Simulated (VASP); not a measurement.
# Driving VASP from ASE on Ti2Te2P, part 2 of 4

Do ASE scripts that read Ti2Te2P from different structure formats give one answer, and do several routes find one equilibrium volume? All runs use r2SCAN. Left out of this account: 1 further run (self-consistent run: a reference on another mesh). The start is a computed cell from the Materials Project.

VASP 6.6.1; r2SCAN, no spin polarisation; plane waves and PAW (Ti_sv, Te, P).

Still holding for the runs below: This run has no spin polarisation, although Ti can carry a moment. Its electron count is odd, so without a moment it is a metal by construction.

So far. Step 2 (Self-consistent run (r2SCAN, through ASE)): The pressure is 0.00 GPa and the largest force 0.018 eV/Å.

## 3. Total energy, forces and stress (r2SCAN, through ASE)

System of this step: Ti2Te2P. The structure is trigonal, space group R-3m (No. 166). The conventional cell has a = 3.650 Å, b = 3.650 Å, c = 29.833 Å, α = 90.00°, β = 90.00°, γ = 120.00°. Nearest to Ti lie 3 P at 2.49 Å and 3 Te at 2.78 Å. Nearest to Te lie 3 Ti at 2.78 Å. P has 6 Ti at 2.49 Å nearest. Farther neighbours and most contacts between anions are not listed.

The single point through ASE, with the structure read from a CIF with its space group. The file expands to the conventional cell of 15 atoms, on a 7×7×1 mesh.

File run.py:

```python
import numpy as np
from ase.calculators.vasp import Vasp
from ase.io import read
from ase.dft.bandgap import bandgap

atoms = read('Ti2Te2P.cif')

calc = Vasp(
    xc='r2scan',
    pp='PBE',
    prec='Accurate',
    encut=400,
    ediff=1e-06,
    nelm=100,
    ismear=-1,
    sigma=0.05,
    lreal=False,
    algo='Normal',
    lasph=True,
    nbands=76,
    lorbit=11,
    lwave=False,
    lcharg=False,
    kpar=4,
    isif=2,
    pp_version='64',
    setups={'Ti': '_sv', 'Te': '', 'P': ''},
    kpts=(7, 7, 1),
    gamma=True,
    txt='vasp.out',
)
atoms.calc = calc

print("energy (eV):", round(atoms.get_potential_energy(), 6))
print("Fermi level (eV):", round(calc.get_fermi_level(), 4))
print("forces (eV/A):")
print(np.round(atoms.get_forces(), 4))
print("stress (GPa, Voigt, tension positive):", np.round(atoms.get_stress() * 160.21766, 3))
gap, p1, p2 = bandgap(calc, direct=False)
print("gap on the mesh (eV):", round(gap, 4))
```

File Ti2Te2P.cif:

```cif
data_Ti2Te2P
_cell_length_a 3.65035886
_cell_length_b 3.65035886
_cell_length_c 29.83336952
_cell_angle_alpha 90.00000000
_cell_angle_beta 90.00000000
_cell_angle_gamma 120.00000000
_space_group_name_H-M_alt 'R-3m'
_space_group_name_Hall '-R 3 2"'
_space_group_IT_number 166
loop_
_space_group_symop_operation_xyz
'x,y,z'
'-x,-y,-z'
'-y,x-y,z'
'y,-x+y,-z'
'-x+y,-x,z'
'x-y,x,-z'
'y,x,-z'
'-y,-x,z'
'x-y,-y,-z'
'-x+y,y,z'
'-x,-x+y,-z'
'x,x-y,z'
'x+2/3,y+1/3,z+1/3'
'-x+2/3,-y+1/3,-z+1/3'
'-y+2/3,x-y+1/3,z+1/3'
'y+2/3,-x+y+1/3,-z+1/3'
'-x+y+2/3,-x+1/3,z+1/3'
'x-y+2/3,x+1/3,-z+1/3'
'y+2/3,x+1/3,-z+1/3'
'-y+2/3,-x+1/3,z+1/3'
'x-y+2/3,-y+1/3,-z+1/3'
'-x+y+2/3,y+1/3,z+1/3'
'-x+2/3,-x+y+1/3,-z+1/3'
'x+2/3,x-y+1/3,z+1/3'
'x+1/3,y+2/3,z+2/3'
'-x+1/3,-y+2/3,-z+2/3'
'-y+1/3,x-y+2/3,z+2/3'
'y+1/3,-x+y+2/3,-z+2/3'
'-x+y+1/3,-x+2/3,z+2/3'
'x-y+1/3,x+2/3,-z+2/3'
'y+1/3,x+2/3,-z+2/3'
'-y+1/3,-x+2/3,z+2/3'
'x-y+1/3,-y+2/3,-z+2/3'
'-x+y+1/3,y+2/3,z+2/3'
'-x+1/3,-x+y+2/3,-z+2/3'
'x+1/3,x-y+2/3,z+2/3'
loop_
_atom_site_label
_atom_site_type_symbol
_atom_site_symmetry_multiplicity
_atom_site_Wyckoff_symbol
_atom_site_fract_x
_atom_site_fract_y
_atom_site_fract_z
_atom_site_occupancy
Ti1 Ti 6 c 0.3333333333 0.6666666667 0.2888292967 1
Te1 Te 6 c 0.0000000000 0.0000000000 0.2282527500 1
P1 P 3 a 0.0000000000 0.0000000000 0.0000000000 1
```

The projector-augmented-wave data sets are Ti_sv, Te and P (PBE family, release 64).

On the command line:

```sh
$ export ASE_VASP_COMMAND="mpirun -np 4 vasp_std"
$ python run.py
```

What it wrote:

```text
energy (eV): -272.591218
Fermi level (eV): 7.0187
forces (eV/A):
[[-0.     -0.      0.036 ]
 [ 0.      0.     -0.036 ]
 [-0.     -0.      0.036 ]
 [-0.     -0.     -0.036 ]
 [-0.     -0.      0.036 ]
 [ 0.      0.     -0.036 ]
 [ 0.      0.     -0.0478]
 [ 0.      0.      0.0478]
 [ 0.     -0.     -0.0478]
 [-0.      0.      0.0478]
 [ 0.     -0.     -0.0478]
 [ 0.      0.      0.0478]
 [ 0.      0.      0.    ]
 [ 0.      0.      0.    ]
 [ 0.      0.      0.    ]]
stress (GPa, Voigt, tension positive): [ 0.004  0.004 -0.018 -0.     0.    -0.   ]
gap on the mesh (eV): 0.0
```

Run time: 7.2 min. Hardware: 4 MPI ranks of AMD EPYC 7R43, shared host; peak memory 1.6 GiB.

ASE turned this into the INCAR:

```
ENCUT = 400.000000
SIGMA = 0.050000
EDIFF = 1.00e-06
ALGO = Normal
METAGGA = R2SCAN
PREC = Accurate
ISIF = 2
ISMEAR = -1
KPAR = 4
LORBIT = 11
NBANDS = 76
NELM = 100
LASPH = .TRUE.
LCHARG = .FALSE.
LWAVE = .FALSE.
LREAL = .FALSE.
```

ASE turned this into the KPOINTS:

```
KPOINTS created by Atomic Simulation Environment
0
Gamma
7 7 1
0 0 0
```

vasp.out:

```text
[banner, memory and clock lines left out]
running    4 mpi-ranks, on    1 nodes
 distrk:  each k-point on    1 cores,    4 groups
 distr:  one band on    1 cores,    1 groups

 POSCAR found type information on POSCAR TiTeP
 POSCAR found :  3 types and      15 ions
 [... a notice as in an earlier step ...]

 LDA part: xc-table for (None), standard interpolation
 POSCAR, INCAR and KPOINTS ok, starting setup
 FFT: planning ... GRIDC
 FFT: planning ... GRID_SOFT
 FFT: planning ... GRID
 WAVECAR not read
 entering main loop
       N       E                     dE             d eps       ncg     rms          rms(c)
DAV:   1     0.116086778131E+04    0.11609E+04   -0.50427E+04  1232   0.140E+03
DAV:   2    -0.973628989884E+02   -0.12582E+04   -0.12187E+04  1252   0.456E+02
DAV:   3    -0.283499924515E+03   -0.18614E+03   -0.18058E+03  1744   0.159E+02
DAV:   4    -0.308993196738E+03   -0.25493E+02   -0.25322E+02  1880   0.490E+01
DAV:   5    -0.311386175135E+03   -0.23930E+01   -0.23897E+01  1808   0.133E+01    0.325E+01
DAV:   6    -0.274642677840E+03    0.36743E+02   -0.12664E+02  1632   0.607E+01    0.176E+01
DAV:   7    -0.273372336987E+03    0.12703E+01   -0.40863E+01  1596   0.250E+01    0.103E+01
DAV:   8    -0.272509275707E+03    0.86306E+00   -0.69793E+00  1692   0.978E+00    0.594E+00
DAV:   9    -0.272811465365E+03   -0.30219E+00   -0.18036E+00  1752   0.433E+00    0.361E+00
DAV:  10    -0.272616482818E+03    0.19498E+00   -0.11912E+00  1636   0.432E+00    0.725E-01
DAV:  11    -0.272627730771E+03   -0.11248E-01   -0.49665E-02  1528   0.828E-01    0.104E+00
DAV:  12    -0.272628407152E+03   -0.67638E-03   -0.10107E-02  1692   0.357E-01    0.497E-01
DAV:  13    -0.272628617343E+03   -0.21019E-03   -0.20107E-03  1688   0.184E-01    0.142E-01
DAV:  14    -0.272628599544E+03    0.17799E-04   -0.28913E-04  1708   0.575E-02    0.997E-02
DAV:  15    -0.272628577724E+03    0.21820E-04   -0.16924E-04  1744   0.517E-02    0.129E-02
DAV:  16    -0.272628573415E+03    0.43085E-05   -0.12159E-05  1436   0.144E-02    0.143E-02
DAV:  17    -0.272628571074E+03    0.23415E-05   -0.31459E-06  1208   0.767E-03    0.122E-02
DAV:  18    -0.272628569607E+03    0.14665E-05   -0.13328E-06  1004   0.605E-03    0.282E-03
DAV:  19    -0.272628569857E+03   -0.24990E-06   -0.54020E-07   872   0.267E-03
   1 F= -.27262857E+03 E0= -.27259122E+03  d E =-.747037E-01
```

From OUTCAR (step 3):

```text
  LATTYP: Found a hexagonal cell.
 ALAT       =     3.6503588600
 C/A-ratio  =     8.1727223717

The static configuration has the point symmetry D_3d.

 Found      8 irreducible k-points:

   k-points           NKPTS =      8   k-points in BZ     NKDIM =      8   number of bands    NBANDS=     76

   dimension x,y,z NGX =    24 NGY =   24 NGZ =  196
   dimension x,y,z NGXF=    48 NGYF=   48 NGZF=  392

   ENCUT  =  400.0 eV  29.40 Ry    5.42 a.u.   5.95  5.95 48.65*2*pi/ulx,y,z

   NELECT =     123.0000    total number of electrons

 E-fermi :   7.0187

 k-point     1 :       0.0000    0.0000    0.0000
  band No.  band energies     occupation
    ...
     56       6.9161      1.77203
     57       6.9162      1.77165
     58       6.9163      1.77151
     59       6.9166      1.77017
     60       6.9166      1.77003
     61       7.2200      0.03507
     62       7.5042      0.00012
     63       7.5044      0.00012
     64       8.0682      0.00000
     65       8.0682      0.00000
    ...

 k-point     2 :       0.1429   -0.0000    0.0000
  band No.  band energies     occupation
    ...
     58       6.6069      1.99947
     59       6.6251      1.99924
     60       6.6364      1.99904
     61       6.9659      1.48362
     62       7.0301      0.88642
     63       7.0829      0.43319
     64       7.8915      0.00000
     65       7.8972      0.00000
     66       7.9178      0.00000
     67       7.9676      0.00000
    ...

  Total       -0.0089048     -0.0089048      0.0377789      0.0000000      0.0000000     -0.0000000
  in kB       -0.0414409     -0.0414409      0.1758148      0.0000000      0.0000000     -0.0000000
  external PRESSURE =       0.0309777 kB  Pullay stress =       0.0000000 kB

  energy-cutoff  :      400.00
  volume of cell :      344.27
      direct lattice vectors                 reciprocal lattice vectors
     3.650358860  0.000000000  0.000000000     0.273945669  0.158162606  0.000000000
    -1.825179430  3.161303506  0.000000000     0.000000000  0.316325211  0.000000000
     0.000000000  0.000000000 29.833369520     0.000000000  0.000000000  0.033519512

 POSITION                                       TOTAL-FORCE (eV/Angst)
 -----------------------------------------------------------------------------------
     -0.00000      2.10754      8.61675        -0.000000     -0.000000      0.035980
      1.82518      1.05377     21.21662         0.000000      0.000000     -0.035980
      3.65036      0.00000     18.56121        -0.000000     -0.000000      0.035980
      0.00000      2.10754      1.32771        -0.000000     -0.000000     -0.035980
      1.82518      1.05377     28.50566        -0.000000     -0.000000      0.035980
     -1.82518      3.16130     11.27216         0.000000      0.000000     -0.035980
      0.00000      0.00000      6.80955         0.000000      0.000000     -0.047772
      0.00000      0.00000     23.02382         0.000000      0.000000      0.047772
      1.82518      1.05377     16.75401         0.000000     -0.000000     -0.047772
      1.82518      1.05377      3.13491        -0.000000      0.000000      0.047772
      0.00000      2.10754     26.69846         0.000000     -0.000000     -0.047772
      0.00000      2.10754     13.07936         0.000000      0.000000      0.047772
      0.00000      0.00000      0.00000         0.000000      0.000000      0.000000
      1.82518      1.05377      9.94446         0.000000      0.000000      0.000000
      0.00000      2.10754     19.88891         0.000000      0.000000      0.000000
 -----------------------------------------------------------------------------------
    total drift:                                0.000000     -0.000000      0.000000

  FREE ENERGIE OF THE ION-ELECTRON SYSTEM (eV)
  ---------------------------------------------------
  free  energy   TOTEN  =      -272.6285698570 eV

  energy  without entropy=     -272.5538661313  energy(sigma->0) =     -272.59121799

 total charge
# of ion       s       p       d       tot
------------------------------------------
    1        2.159   6.137   1.891  10.188
    2        2.159   6.137   1.891  10.188
    3        2.159   6.137   1.891  10.188
    4        2.159   6.137   1.891  10.188
    5        2.159   6.137   1.891  10.188
    6        2.159   6.137   1.891  10.188
    7        1.394   2.029   0.039   3.462
    8        1.394   2.029   0.039   3.462
    9        1.394   2.029   0.039   3.462
   10        1.394   2.029   0.039   3.462
   11        1.394   2.029   0.039   3.462
   12        1.394   2.029   0.039   3.462
   13        1.023   1.596   0.000   2.619
   14        1.023   1.596   0.000   2.619
   15        1.023   1.596   0.000   2.619
--------------------------------------------------
tot         24.387  53.785  11.583  89.755

[... 1 part as in an earlier step ...]

[... 7 further parts left out ...]
```

The k-mesh is coarse for a metal.

Numbers from this step:

- SCF cycles: 19
- electrons: 123
- bands: 76
- irreducible k-points: 8
- free energy (TOTEN): -272.6286 eV
- energy at zero smearing: -272.5912 eV
- Fermi energy: 7.019 eV
- pressure: 0.003098 GPa

The energy lies +4.86 meV an atom from the first script, since this cell and mesh sample the zone at other points.

(Continued in part 3 of 4.)

[Lines on the potential files, build, host, timing and source positions are cut from VASP's logs without a mark.]

[Logs are printed without paths, hosts, clocks, repeated set-up lines and the standing remarks that a program may print on its own settings, such as how far it seeks lower states.]

[Hosts, paths, dates, database ids (printed as entryN), source tags and the programs' standing remarks are cut or masked in the printed files.]

[A measured line is paired with the nearest computed mode of its activity, which favours agreement.]

[In band tables of VASP the shares of atoms and orbitals are scaled to a sum of 1 inside the atoms' spheres.]
